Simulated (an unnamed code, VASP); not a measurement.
One calculation of CaScSi3, two programs

The input INCAR:

```
PREC = Accurate ; ENCUT = 600
EDIFF = 1E-6 ; ISMEAR = 0
SIGMA = 0.1 ; LREAL = F
LASPH = T ; NELM = 100
ALGO = Normal ; ISIF = 3
LWAVE = F ; LCHARG = F
GGA = PE ; IBRION = 2
NSW = 90 ; EDIFFG = -0.04
```

Contents of KPOINTS:

```
Automatic mesh
0
Gamma
  4 4 4
```

The input POSCAR:

```
CaScSi3
1.0
    4.4706758200      0.0000000000      0.0000000000
    0.0000000000      4.4706758200      0.0000000000
    0.0000000000      0.0000000000      4.4706758200
Ca Sc Si
1 1 3
Direct
    0.0000000000      0.0000000000      0.0000000000
    0.5000000000      0.5000000000      0.5000000000
    0.0000000000      0.5000000000      0.5000000000
    0.5000000000      0.0000000000      0.5000000000
    0.5000000000      0.5000000000      0.0000000000
```

Input for the unnamed code:

```yaml
crystal:
  lattice:
    - [4.47067582, 0.0, 0.0]
    - [0.0, 4.47067582, 0.0]
    - [0.0, 0.0, 4.47067582]
  atoms:
    - { symbol: Ca, position: [0.0, 0.0, 0.0] }
    - { symbol: Sc, position: [0.5, 0.5, 0.5] }
    - { symbol: Si, position: [0.0, 0.5, 0.5] }
    - { symbol: Si, position: [0.5, 0.0, 0.5] }
    - { symbol: Si, position: [0.5, 0.5, 0.0] }
basis:
  ecutwfc: 420
kpoints:
  mp_grid: { grid: [4, 4, 4] }
hamiltonian:
  xc: pbe
scf:
  occupations: { method: gaussian, width: 0.1 }
  lower_state_search: "off"
output:
  forces: true
  stress: true
  eigenvalues: true
relax:
  adjacent_minimum: "off"
  f_tol: 0.04
  max_steps: 70
  cell: { stress_tol: 0.4 }
```

Change from the starting cell: species swapped into the Ca3PbO type (Pm-3m, No. 221).

Alike in both runs: task relaxation of cell and atoms; functional PBE; k mesh 4 × 4 × 4; occupations gaussian, width 0.1 eV; no spin polarisation.

|  | VASP | unnamed code |
| --- | --- | --- |
| version | VASP 6.6.1 | unnamed code |
| potentials or method | VASP PAW PBE potentials, release 64 (Ca_sv, Sc_sv, Si) | scalar-relativistic, plane waves, PAW |
| plane-wave cutoff (eV) | 600 | 420 |
| valence electrons in the cell | 33 | 33 |

|  | VASP | unnamed code | unnamed code less VASP |
| --- | --- | --- | --- |
| gap on the k mesh at the Fermi level, each at its own relaxed structure (eV) | none | none | - |
| relaxed volume (Å³/atom) | 24.92 | 24.77 | -0.144 |
| relaxed cell length with the largest relative difference (Å) | 4.994 | 4.985 | -0.0096 |
| energy change over the relaxation (meV/atom) | -427 | -423 | +4.7 |

A gap of «none» marks a metal or a gap that the smearing closes.

Caveats: the volume moved by over 15 % (VASP).

Cost of the runs:

- unnamed code: 10 s of wall time on 1 thread of an Arm Neoverse V1, started by `dft run input.yaml --threads 1 --pin off --max-ram 2048MiB --backend cpu --events-out ev --progress --plain --runs-dir out`.

Each run was timed once on a host shared with other jobs, which can slow it. The unnamed code's time covers its whole relaxation, of 6 steps. The unnamed code was a development build. These times show the scale of the cost.
